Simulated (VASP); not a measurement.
These are B3LYP hybrid, VASP's PBE PAW potentials (set 64) (plane waves; VASP) values and carry that method's errors.

A VASP calculation is set up with these files.

INCAR:
```
# general
SYSTEM   = MgI2
PREC     = Accurate
ENCUT    = 300
LREAL    = .FALSE.
LASPH    = .TRUE.
ISYM     = 3

# electronic loop
EDIFF    = 1E-6
NELM     = 100
ALGO     = Normal
LMAXMIX  = 4

# smearing
ISMEAR   = 1
SIGMA    = 0.272

# functional
GGA      = B3
AGGAC    = 0.81
AGGAX    = 0.72
ALDAC    = 0.19
LHFCALC  = .TRUE.
AEXX     = 0.2
HFRCUT   = -1
PRECFOCK = Fast

# ions
ISIF     = 2

# output
LWAVE    = .FALSE.
LCHARG   = .FALSE.
```

**POSCAR**
```
MgI2
1
    4.1015540000     0.0000000000     0.0000000000
   -2.0507770000     3.5520500000     0.0000000000
    0.0000000000     0.0000000000    17.3351160000
Mg I
1 2
Direct
  0.0000000000   0.0000000000   0.5000000000
  0.3333330000   0.6666670000   0.5961950000
  0.6666670000   0.3333330000   0.4038050000
```

**KPOINTS**
```
Automatic mesh
0
Gamma
2 2 1
0 0 0
```

POTCAR, in this order: Mg I (PBE.64 set). Program: vasp_std.

Output

### OSZICAR
```
       N       E                     dE             d eps       ncg     rms          rms(c)
DAV:   1    -0.230721713303E+04   -0.23072E+04   -0.37848E+03    48   0.610E+02
DAV:   2    -0.241770071010E+04   -0.11048E+03   -0.10711E+03    92   0.130E+02
DAV:   3    -0.242928693046E+04   -0.11586E+02   -0.11530E+02    60   0.616E+01
DAV:   4    -0.242961996892E+04   -0.33304E+00   -0.33245E+00    56   0.133E+01
DAV:   5    -0.813134807139E+01    0.24215E+04   -0.40881E+00    52   0.125E+01    0.557E+00
DAV:   6    -0.787608577016E+01    0.25526E+00   -0.71777E-01    56   0.475E+00    0.503E+00
DAV:   7    -0.784690322222E+01    0.29183E-01   -0.16784E-01    56   0.214E+00    0.372E+00
DAV:   8    -0.784454311596E+01    0.23601E-02   -0.22975E-02    52   0.838E-01    0.245E+00
DAV:   9    -0.784320780420E+01    0.13353E-02   -0.25610E-03    48   0.344E-01    0.149E+00
DAV:  10    -0.784257178103E+01    0.63602E-03   -0.72621E-04    48   0.209E-01    0.864E-01
DAV:  11    -0.784240700383E+01    0.16478E-03   -0.34481E-04    48   0.158E-01    0.482E-01
DAV:  12    -0.784239671969E+01    0.10284E-04   -0.12911E-04    48   0.991E-02    0.265E-01
DAV:  13    -0.784239449503E+01    0.22247E-05   -0.56910E-05    48   0.669E-02    0.144E-01
DAV:  14    -0.784238875718E+01    0.57378E-05   -0.31093E-05    48   0.495E-02    0.771E-02
DAV:  15    -0.784238513712E+01    0.36201E-05   -0.18850E-05    48   0.384E-02    0.414E-02
DAV:  16    -0.784238801516E+01   -0.28780E-05   -0.12880E-05    48   0.322E-02    0.223E-02
DAV:  17    -0.784239322978E+01   -0.52146E-05   -0.52913E-06    48   0.196E-02    0.122E-02
DAV:  18    -0.784239672327E+01   -0.34935E-05   -0.16537E-05    48   0.301E-02    0.686E-03
DAV:  19    -0.784239987561E+01   -0.31523E-05   -0.64857E-06    48   0.195E-02    0.402E-03
DAV:  20    -0.784240147036E+01   -0.15947E-05   -0.64671E-06    48   0.191E-02    0.250E-03
DAV:  21    -0.784240525623E+01   -0.37859E-05   -0.12737E-05    48   0.238E-02    0.165E-03
DAV:  22    -0.784240774719E+01   -0.24910E-05   -0.13860E-05    48   0.252E-02    0.113E-03
DAV:  23    -0.784241256824E+01   -0.48210E-05   -0.90591E-06    48   0.206E-02    0.847E-04
DAV:  24    -0.784241548955E+01   -0.29213E-05   -0.13180E-05    48   0.246E-02    0.655E-04
DAV:  25    -0.784242633173E+01   -0.10842E-04   -0.16776E-05    48   0.276E-02    0.533E-04
DAV:  26    -0.784243002917E+01   -0.36974E-05   -0.27276E-05    48   0.338E-02    0.447E-04
DAV:  27    -0.784243683552E+01   -0.68063E-05   -0.27200E-05    48   0.344E-02    0.366E-04
DAV:  28    -0.784244851003E+01   -0.11675E-04   -0.11675E-05    48   0.233E-02    0.336E-04
DAV:  29    -0.784245532025E+01   -0.68102E-05   -0.17587E-05    48   0.287E-02    0.349E-04
DAV:  30    -0.784246714618E+01   -0.11826E-04   -0.21127E-05    48   0.307E-02    0.374E-04
DAV:  31    -0.784247716346E+01   -0.10017E-04   -0.22657E-05    48   0.319E-02    0.390E-04
DAV:  32    -0.784247975593E+01   -0.25925E-05   -0.21062E-05    48   0.304E-02    0.457E-04
DAV:  33    -0.784248018909E+01   -0.43316E-06   -0.86977E-06    48   0.211E-02
   1 F= -.78424802E+01 E0= -.78462785E+01  d E =0.113948E-01
```

### OUTCAR
```
------------------------ aborting loop because EDIFF is reached ----------------------------------------
  FORCE on cell =-STRESS in cart. coord.  units (eV):
  Direction    XX          YY          ZZ          XY          YZ          ZX
  --------------------------------------------------------------------------------------
  Total        2.6938476      2.6938477      0.1050627      0.0000000     -0.0000000      0.0000000
  in kB       17.0894997     17.0895001      0.6665074      0.0000000     -0.0000000      0.0000000
  external PRESSURE =      11.6151691 kB  Pullay stress =       0.0000000 kB
  volume of cell :      252.55
      direct lattice vectors                 reciprocal lattice vectors
     4.101554000  0.000000000  0.000000000     0.243810029  0.140763784  0.000000000
    -2.050777000  3.552050000  0.000000000     0.000000000  0.281527569  0.000000000
     0.000000000  0.000000000 17.335116000     0.000000000  0.000000000  0.057686375
 POSITION                                       TOTAL-FORCE (eV/Angst)
 -----------------------------------------------------------------------------------
      0.00000      0.00000      8.66756        -0.000000      0.000000      0.000000
     -0.00000      2.36803     10.33511         0.000000     -0.000000      0.039181
      2.05078      1.18402      7.00001         0.000000      0.000000     -0.039181
 -----------------------------------------------------------------------------------
    total drift:                               -0.000001     -0.000004     -0.000061
  FREE ENERGIE OF THE ION-ELECTRON SYSTEM (eV)
  ---------------------------------------------------
  free  energy   TOTEN  =        -7.8424801891 eV

  energy  without entropy=       -7.8538750219  energy(sigma->0) =       -7.84627847

  exchange ACFDT corr.  =         0.00000000  see jH, gK, PRB 81, 115126
```
(Selected blocks of OUTCAR.)

File OUTCAR:
```
 val. band max:       -3.5999915836   @ k =   0.0000   0.0000   0.0000

 cond. band min:       1.6128422654   @ k =   0.5000   0.0000   0.0000


 Fermi energy:        -3.4086214217

 k-point     1 :       0.0000    0.0000    0.0000
  band No.  band energies     occupation
      1     -16.2566      2.00000
      2     -15.6367      2.00000
      3      -6.8023      2.00000
      4      -4.2925      2.00004
      5      -3.9851      2.01067
      6      -3.9652      2.01373
      7      -3.6809      2.05044
      8      -3.6000      1.92223
      9       2.0710      0.00000
     10       3.1277      0.00000
     11       3.4409      0.00000
     12       3.5844      0.00000

 k-point     2 :       0.5000    0.0000    0.0000
  band No.  band energies     occupation
      1     -15.5081      2.00000
      2     -15.3317      2.00000
      3      -7.4249      2.00000
      4      -6.7440      2.00000
      5      -5.0539      2.00000
      6      -4.9427      2.00000
      7      -4.3411      2.00001
      8      -4.1403      2.00095
      9       1.6128     -0.00000
     10       3.5260      0.00000
     11       3.6034      0.00000
     12       4.4121      0.00000
```

The cell holds a wide vacuum, so values per volume refer to the whole cell.  Unless said otherwise, spin-orbit coupling is left out, though it shifts the bands of the heavy elements here.

The cell is a sheet with vacuum, built from a generated structure and not relaxed. The 2×2×1 mesh is coarse: the band edges are those of its two k-points only, and energy and stress aren't converged with the mesh. The occupations above 2 and below 2 near the valence band edge, and the entropy term, come from the wide Methfessel-Paxton smearing, which doesn't suit an insulator; they don't mean that the sheet is a metal.
